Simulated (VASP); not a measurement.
Computed with PBE GGA, VASP's PBE PAW potentials (set 64) (plane waves; VASP 6.6.1).

VASP input:

KPOINTS:
```
kpoints
0
Gamma
10 10 10
0 0 0
```

File POSCAR:
```
ZrN
1
    0.0000000000     2.2942650000     2.2942650000
    2.2942650000     0.0000000000     2.2942650000
    2.2942650000     2.2942650000     0.0000000000
Zr N
1 1
Direct
  0.5234730000   0.5022140000   0.5040920000
 -0.0234730000  -0.0022140000  -0.0040920000
```

### INCAR
```
PREC = Accurate
ALGO = Normal   ! blocked Davidson
ISIF = 2   ! forces and stress, cell fixed
EDIFF = 1E-6
NELM = 100   ! most electronic steps
LREAL = F
LCHARG = F
SYSTEM = ZrN
LASPH = T   ! aspherical one-centre terms
SIGMA = 0.1   ! width (eV)
ISMEAR = -1   ! Fermi-Dirac
ENCUT = 400   ! plane-wave cut-off (eV)
LWAVE = F
LMAXMIX = 4
GGA = PE   ! PBE
```

POTCAR, in this order: Zr_sv N (PBE.64 set). Program: vasp_std.

Output of the run:

OSZICAR:
```
       N       E                     dE             d eps       ncg     rms          rms(c)
DAV:   1     0.947317571122E+02    0.94732E+02   -0.78971E+03 12236   0.113E+03
DAV:   2    -0.170820188243E+02   -0.11181E+03   -0.10661E+03 14520   0.323E+02
DAV:   3    -0.235625623807E+02   -0.64805E+01   -0.64090E+01 21768   0.685E+01
DAV:   4    -0.236661665776E+02   -0.10360E+00   -0.10353E+00 14472   0.657E+00
DAV:   5    -0.236671222317E+02   -0.95565E-03   -0.95550E-03 17320   0.602E-01    0.227E+01
DAV:   6    -0.203187549549E+02    0.33484E+01   -0.17580E+01 14280   0.332E+01    0.959E+00
DAV:   7    -0.202442362434E+02    0.74519E-01   -0.11072E+00 16196   0.830E+00    0.655E+00
DAV:   8    -0.202312672779E+02    0.12969E-01   -0.20768E-01 14440   0.407E+00    0.110E+00
DAV:   9    -0.202243452909E+02    0.69220E-02   -0.57022E-02 15276   0.157E+00    0.420E-01
DAV:  10    -0.202240904211E+02    0.25487E-03   -0.45301E-03 13800   0.759E-01    0.220E-01
DAV:  11    -0.202240637298E+02    0.26691E-04   -0.29443E-04 14080   0.203E-01    0.380E-02
DAV:  12    -0.202240607007E+02    0.30290E-05   -0.67875E-06 16516   0.259E-02    0.353E-03
DAV:  13    -0.202240610756E+02   -0.37484E-06   -0.38365E-07  8588   0.723E-03
   1 F= -.20224061E+02 E0= -.20212175E+02  d E =-.237716E-01
```

OUTCAR:
```
------------------------ aborting loop because EDIFF is reached ----------------------------------------
  FORCE on cell =-STRESS in cart. coord.  units (eV):
  Direction    XX          YY          ZZ          XY          YZ          ZX
  --------------------------------------------------------------------------------------
  Total       -0.1480138      0.5334640      0.4395432     -0.0334627     -0.1273836     -0.0309393
  in kB       -9.8186547     35.3879110     29.1575762     -2.2197844     -8.4501319     -2.0523915
  external PRESSURE =      18.2422775 kB  Pullay stress =       0.0000000 kB
  volume of cell :       24.15
      direct lattice vectors                 reciprocal lattice vectors
     0.000000000  2.294265000  2.294265000    -0.217934720  0.217934720  0.217934720
     2.294265000  0.000000000  2.294265000     0.217934720 -0.217934720  0.217934720
     2.294265000  2.294265000  0.000000000     0.217934720  0.217934720 -0.217934720
  FREE ENERGIE OF THE ION-ELECTRON SYSTEM (eV)
  ---------------------------------------------------
  free  energy   TOTEN  =       -20.2240610756 eV

  energy  without entropy=      -20.2002894435  energy(sigma->0) =      -20.21217526
```
(Selected blocks of OUTCAR.)

At this cut-off the stress carries a Pulay error, which pulls relaxed volumes low.

The structure comes from a computed database's ZrN entry; how it stands against other phases isn't given here. The cell was not relaxed at this level, atoms are displaced from their ideal sites. The electron count is odd and the run is not spin-polarised, which forces a metal.
